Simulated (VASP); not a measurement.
VASP runs on HfO₂ (space group Pca2_1) share one base input (PBE GGA, plane waves, VASP's PBE PAW potentials (set 64)) and change the settings named in each case.

File POSCAR:
```
HfO2
1
    5.2960220000     0.0000000000     0.0000000000
    0.0000000000     5.1027070000     0.0000000000
    0.0000000000     0.0000000000     5.1117690000
Hf O
4 8
Direct
  0.0300000000   0.2670000000   0.2500000000
  0.9700000000   0.7330000000   0.7500000000
  0.5300000000   0.7330000000   0.2500000000
  0.4700000000   0.2670000000   0.7500000000
  0.3610000000   0.0680000000   0.1060000000
  0.6390000000   0.9320000000   0.6060000000
  0.8610000000   0.9320000000   0.1060000000
  0.1390000000   0.0680000000   0.6060000000
  0.2290000000   0.5370000000   0.0000000000
  0.7710000000   0.4630000000   0.5000000000
  0.7290000000   0.4630000000   0.0000000000
  0.2710000000   0.5370000000   0.5000000000
```

INCAR:
```
ALGO  =  Normal
EDIFF  =  1E-6
ENCUT  =  400
GGA  =  PE
ISIF  =  2
ISMEAR  =  -1
LASPH  =  T
LCHARG  =  F
LMAXMIX  =  6
LREAL  =  F
LWAVE  =  F
NELM  =  100
PREC  =  Accurate
SIGMA  =  0.1
SYSTEM  =  HfO2
```

File KPOINTS:
```
Automatic mesh
0
Gamma
3 4 4
0 0 0
```

POTCAR, in this order: Hf_pv O (PBE.64 set). Program: vasp_std.

```tsv
change	E(σ→0) (eV/atom)	pressure (GPa)	largest force (eV/Å)	−TS (eV)
base run	-10.1522	-11.07	0.354	0.0000
EDIFF = 1E-09, ENCUT = 560, KPOINTS 5×6×6 Γ-centred mesh	-10.1397	-5.47	0.350	0.0000
ENCUT = 280, SIGMA = 0.2, KPOINTS 8×8×8 Γ-centred mesh	-10.2505	-65.42	0.375	-0.0001
ENCUT = 240, KPOINTS 6×6×6 Γ-centred mesh shifted by (0.5, 0.5, 0.5)	-10.4357	-112.85	0.358	0.0000
ENCUT = 200, KPOINTS 4×4×4 Γ-centred mesh	-10.4447	-184.55	0.436	0.0000
ENCUT = 320, GGA removed, KPOINTS 2×2×2 Γ-centred mesh shifted by (0.5, 0.5, 0.5), POTCAR Hf_pv O (LDA.64 set)	-11.0847	-48.70	0.393	0.0000
ENCUT = 280, SIGMA = 0.272, KPOINTS 4×4×4 Γ-centred mesh	-10.2462	-65.60	0.374	-0.0032
```
 Energies of different potentials or functionals have different zeros.  Unless said otherwise, spin-orbit coupling is left out, though it shifts the bands of the heavy elements here. The pressures at 400 eV and below carry a Pulay error from the small basis, which makes up most of the values at 200 to 320 eV: they don't show the crystal's real stress. The energies at these low cutoffs aren't converged either.

Left out are runs that ran out of time, are held back, or changed the cell or the kind of run, fixed moments of cells without a moment, rows past the twelfth, gaps on odd meshes, pressures of charged cells and columns that move by less than the noise.

The structure was generated: HfO2 was put into an ordered model structure, which need not be its known phase. The cell was not relaxed at this level, forces remain on its atoms, its lattice was scaled by up to 2.5 %.
